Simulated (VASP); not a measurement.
# Pr2SbSe2 (P4/mmm) in VASP: notebook, part 2 of 2

VASP 6.6.1. The steps go on from the part before.

## (4) Single point, PBE

This run uses another cell than the first one, of 36.46 Å³/atom.

Input file INCAR:

```
SYSTEM = Pr2SbSe2
ALGO     = Normal         ! electronic algorithm
EDIFF    = 1E-6           ! SCF threshold, eV
ENCUT    = 500            ! plane-wave cutoff, eV
GGA      = PE             ! functional
GGA_COMPAT= .False.      
ISIF     = 2              ! what is computed and relaxed
ISMEAR   = 0              ! smearing method
LASPH    = .True.         ! aspherical terms in the spheres
LCHARG   = .False.        ! write CHGCAR
LMAXMIX  = 6              ! l up to which the mixer works
LREAL    = .False.        ! projectors in reciprocal space
LWAVE    = .False.        ! write WAVECAR
NBANDS   = 28             ! bands
NELM     = 200            ! most SCF steps
PREC     = Accurate       ! precision mode
SIGMA    = 0.1            ! smearing width, eV
```

Input file KPOINTS:

```
k-points
0
Gamma
  8 8 6
  0 0 0
```

Input file POSCAR:

```
Pr2SbSe2
1.0
    5.5325262173      0.0000000000      0.0000000000
    0.0000000000      5.5325262173      0.0000000000
    0.0000000000      0.0000000000      5.9563853449
Pr Sb Se
2 1 2
Direct
    0.5000000000      0.5000000000      0.0000000000
    0.0000000000      0.0000000000      0.5000000000
    0.5000000000      0.5000000000      0.5000000000
    0.0000000000      0.5000000000      0.0000000000
    0.5000000000      0.0000000000      0.0000000000
```

Started as:

```sh
cat potpaw_PBE.64/Pr_3/POTCAR potpaw_PBE.64/Sb/POTCAR potpaw_PBE.64/Se/POTCAR > POTCAR
mpirun -np 1 vasp_std > vasp.out
```

It took 2 min on 1 thread of Intel Xeon 6975P-C (Granite Rapids), shared host; peak memory 0.45 GiB.

The run converged. Its results:

- Free energy: -23.7681 eV
- Pressure: 0.0 GPa
- Band gap on the k mesh: zero (an odd number of electrons rules out a gap without spin polarisation)

Levels at points of the mesh, in eV from the Fermi level:
| k point | band 17 | band 18 | band 19 | band 20 | band 21 | band 22 |
| --- | --- | --- | --- | --- | --- | --- |
| (0.00, 0.00, 0.00) | -0.45 | 0.28 | 0.28 | 0.44 | 0.64 | 0.64 |
| (0.50, 0.00, 0.00) | -1.56 | -1.50 | -0.12 | 0.74 | 1.02 | 1.27 |
| (0.50, 0.50, 0.00) | -1.05 | -1.05 | -0.06 | 0.17 | 1.15 | 1.33 |
| (0.00, 0.00, 0.50) | -1.08 | -1.08 | -0.21 | -0.21 | 0.87 | 1.16 |
| (0.50, 0.00, 0.50) | -1.60 | -1.56 | -0.67 | -0.02 | 1.21 | 1.28 |
| (0.50, 0.50, 0.50) | -1.89 | 0.08 | 0.60 | 0.60 | 0.91 | 0.91 |

Caveat: spin-orbit coupling is left out, which moves the levels of the heavy elements; the 4f electrons are frozen in the core, so they carry no moment and show no levels; an odd number of electrons without spin polarisation forces a metal; a magnetic or distorted state may lie lower; the run has no spin polarisation.

## (5) Relaxation of cell and atoms, PBE

This run uses another cell than the first one, of 36.31 Å³/atom.

Input file INCAR:

```
SYSTEM = Pr2SbSe2
PREC     = Accurate       ! precision mode
ENCUT    = 500            ! plane-wave cutoff, eV
EDIFF    = 1E-7           ! SCF threshold, eV
ISMEAR   = 0              ! smearing method
SIGMA    = 0.1            ! smearing width, eV
LREAL    = .False.        ! projectors in reciprocal space
LASPH    = .True.         ! aspherical terms in the spheres
NELM     = 200            ! most SCF steps
ALGO     = Normal         ! electronic algorithm
ISIF     = 3              ! what is computed and relaxed
LWAVE    = .False.        ! write WAVECAR
LCHARG   = .False.        ! write CHGCAR
GGA      = PE             ! functional
IBRION   = 2              ! ionic algorithm
NSW      = 100            ! ionic steps
EDIFFG   = -0.01          ! ionic threshold
GGA_COMPAT= .False.      
NELMIN   = 4            
LMAXMIX  = 6              ! l up to which the mixer works
```

Input file KPOINTS:

```
regular mesh
0
Gamma
  8 8 6
  0 0 0
```

Changes to POSCAR since step 4:

```diff
@@ -2,5 +2,5 @@
 1.0
-    5.5325262173      0.0000000000      0.0000000000
-    0.0000000000      5.5325262173      0.0000000000
-    0.0000000000      0.0000000000      5.9563853449
+    5.5266058649      0.0000000000      0.0000000000
+    0.0000000000      5.5266058649      0.0000000000
+    0.0000000000      0.0000000000      5.9447889856
 Pr Sb Se
```

Potentials or basis: VASP PAW PBE potentials, release 64 (Pr_3, Sb, Se), 4f in core.

Started as:

```sh
cat potpaw_PBE.64/Pr_3/POTCAR potpaw_PBE.64/Sb/POTCAR potpaw_PBE.64/Se/POTCAR > POTCAR
mpirun -np 1 vasp_std > vasp.out
```

OUTCAR:

```text
SYSTEM = Pr2SbSe2
   PREC = Accurate
   ENCUT = 500
   EDIFF = 1E-7
   ISMEAR = 0
   LREAL = .False.
   LASPH = .True.
   NELM = 200
   ISIF = 3
   GGA = PE
   IBRION = 2
   NSW = 100
   EDIFFG = -0.01
   NELMIN = 4

 ion  position               nearest neighbor table
   1  0.500  0.500  0.000-   4 2.76   5 2.76   5 2.76   4 2.76   3 2.97   3 2.97
   2  0.000  0.000  0.500-
   3  0.500  0.500  0.500-   1 2.97   1 2.97
   4  0.000  0.500  0.000-   1 2.76   1 2.76
   5  0.500  0.000  0.000-   1 2.76   1 2.76

  LATTYP: Found a simple tetragonal cell.
 ALAT       =     5.5266058649
 C/A-ratio  =     1.0756672596

  Lattice vectors:

 A1 = (   5.5266058649,   0.0000000000,   0.0000000000)
 A2 = (   0.0000000000,   5.5266058649,   0.0000000000)
 A3 = (   0.0000000000,   0.0000000000,   5.9447889856)

Analysis of symmetry for initial positions (statically):
=====================================================================
 Subroutine PRICEL returns:
 Original cell was already a primitive cell.

 Routine SETGRP: Setting up the symmetry group for a
 simple tetragonal supercell.
[... 172 lines left out ...]
  free energy    TOTEN  =       -23.76756879 eV

  energy without entropy =      -23.74521350  energy(sigma->0) =      -23.75639115

------------------------ aborting loop because EDIFF is reached ----------------------------------------

  FORCE on cell =-STRESS in cart. coord.  units (eV):
  Direction    XX          YY          ZZ          XY          YZ          ZX
  --------------------------------------------------------------------------------------
  -------------------------------------------------------------------------------------
  Total        0.1936313      0.1936313      0.2415619      0.0000000      0.0000000      0.0000000
  in kB        1.7085702      1.7085702      2.1315014      0.0000000      0.0000000      0.0000000
  external PRESSURE =       1.8495473 kB  Pullay stress =       0.0000000 kB
[... 65 lines left out ...]
--------------------------------------- Ionic step        3  -------------------------------------------

 number of electron      39.0000001 magnetization

 Free energy of the ion-electron system (eV)
  ---------------------------------------------------
  ext. energy  EPLUGINS =         0.00000000
  ---------------------------------------------------
  free energy    TOTEN  =       -23.76803403 eV

  energy without entropy =      -23.74570181  energy(sigma->0) =      -23.75686792

 E-fermi :   2.5630     XC(G=0):  -8.6137

 val. band max:        2.5553325079   @ k =   0.2500   0.1250   0.1667
 cond. band min:       2.5646303260   @ k =   0.0000   0.0000   0.1667
 fundamental gap:      0.0092978181
 Fermi energy:         2.5629731174

 k-point     1 :       0.0000    0.0000    0.0000
  band No.  band energies     occupation
      1     -36.0179      2.00000
      2     -32.7292      2.00000
      3     -17.8113      2.00000
      4     -17.7256      2.00000
      5     -17.7256      2.00000
      6     -14.9955      2.00000
[... 613 lines left out ...]
     22       3.9509      0.00000
     23       4.2587      0.00000

 [... further k-points ...]
[... 5 lines left out ...]
  --------------------------------------------------------------------------------------
  -------------------------------------------------------------------------------------
  Total       -0.0270785     -0.0270785      0.0485598      0.0000000      0.0000000      0.0000000
  in kB       -0.2378808     -0.2378808      0.4265920      0.0000000      0.0000000      0.0000000
  external PRESSURE =      -0.0163899 kB  Pullay stress =       0.0000000 kB
[... 20 lines left out ...]
  FREE ENERGIE OF THE ION-ELECTRON SYSTEM (eV)
  ---------------------------------------------------
  free  energy   TOTEN  =       -23.7680340339 eV

  energy  without entropy=      -23.7457018120  energy(sigma->0) =      -23.75686792

 reached required accuracy - stopping structural energy minimisation
```

OSZICAR:

```text
N       E                     dE             d eps       ncg     rms          rms(c)
DAV:   1     0.298722560673E+03    0.29872E+03   -0.16283E+04  2760   0.138E+03
DAV:   2    -0.579077177467E-01   -0.29878E+03   -0.29573E+03  3278   0.316E+02
DAV:   3    -0.250543228949E+02   -0.24996E+02   -0.24761E+02  4418   0.799E+01
[... 34 lines left out ...]
DAV:   6    -0.237680320464E+02   -0.18878E-05   -0.20463E-06  5105   0.540E-03    0.289E-03
DAV:   7    -0.237680339523E+02   -0.19059E-05   -0.12404E-06  4878   0.510E-03    0.998E-04
DAV:   8    -0.237680341791E+02   -0.22682E-06   -0.88144E-08  2088   0.161E-03    0.513E-04
DAV:   9    -0.237680340467E+02    0.13240E-06   -0.25114E-08  1793   0.977E-04    0.127E-04
DAV:  10    -0.237680340339E+02    0.12834E-07   -0.67853E-09  1786   0.427E-04
   3 F= -.23768034E+02 E0= -.23756868E+02  d E =-.465241E-03
```

Run time: 7.9 min. Hardware: 1 thread of Intel Xeon Platinum 8259CL at 2.50GHz (Skylake/Cascade Lake), shared host; peak memory 0.46 GiB.

Results:

* Free energy: -23.7680 eV
* Relaxed volume: 36.48 Å³/atom
* Relaxed cell: a = 5.534 Å, b = 5.534 Å, c = 5.955 Å, α = 90.00°, β = 90.00°, γ = 90.00°
* Space group after relaxing (to 0.1 Å): P4/mmm (No. 123)
* Energy gained by relaxing: 0.1 meV/atom
* Ionic steps: 3
* Pressure after relaxing: 0.0 GPa
* Band gap on the k mesh: zero (an odd number of electrons rules out a gap without spin polarisation)

The path:
```
step  energy change (eV)  largest force (eV/Å)  pressure (GPa)  volume (Å³)
   1              0.0000                0.0000            0.18       181.57
   2             -0.0004                0.0000           -0.07       182.68
   3             -0.0005                0.0000            0.00       182.38
```

Final structure:
```yaml
crystal:
  lattice:
    - [5.53414, 0.00000, 0.00000]
    - [0.00000, 5.53414, 0.00000]
    - [0.00000, 0.00000, 5.95490]
  atoms:
    - { symbol: Pr, position: [0.50000, 0.50000, 0.00000] }
    - { symbol: Pr, position: [0.00000, 0.00000, 0.50000] }
    - { symbol: Sb, position: [0.50000, 0.50000, 0.50000] }
    - { symbol: Se, position: [0.00000, 0.50000, 0.00000] }
    - { symbol: Se, position: [0.50000, 0.00000, 0.00000] }
```

Caveat: spin-orbit coupling is left out, which moves the levels of the heavy elements; the 4f electrons are frozen in the core, so they carry no moment and show no levels; an odd number of electrons without spin polarisation forces a metal; a magnetic or distorted state may lie lower; the run has no spin polarisation.

## (6) Summary

| task | cell | k mesh | gap on the mesh (eV) | pressure (GPa) | relaxed volume (Å³/atom) |
| --- | --- | --- | --- | --- | --- |
| relaxation of cell and atoms | relaxed from a = 4.549, b = 4.549, c = 7.257 Å, 5 atoms | 4 × 4 × 4 | none | 0.1 | 36.28 |
| single point | a = 5.533, b = 5.533, c = 5.956 Å, 5 atoms | 8 × 8 × 6 | none | 0.0 | - |
| relaxation of cell and atoms | relaxed from a = 5.527, b = 5.527, c = 5.945 Å, 5 atoms | 8 × 8 × 6 | none | 0.0 | 36.48 |

Alike in all rows: level PBE; potentials or basis VASP PAW PBE potentials, release 64 (Pr_3, Sb, Se), 4f in core; no spin polarisation; cutoff (eV) 500; smearing gaussian 0.1 eV.

Caveats: spin-orbit coupling is left out, which moves the levels of the heavy elements; the 4f electrons are frozen in the core, so they carry no moment and show no levels; an odd number of electrons without spin polarisation forces a metal; a magnetic or distorted state may lie lower; the run has no spin polarisation; the volume moved by over 15 % at a fixed basis, so the end points are rough (at least some runs).

Absolute energies hang on the potentials; compare differences alone.

The gap in the log of VASP goes by the Fermi energy; the results here count the filled bands.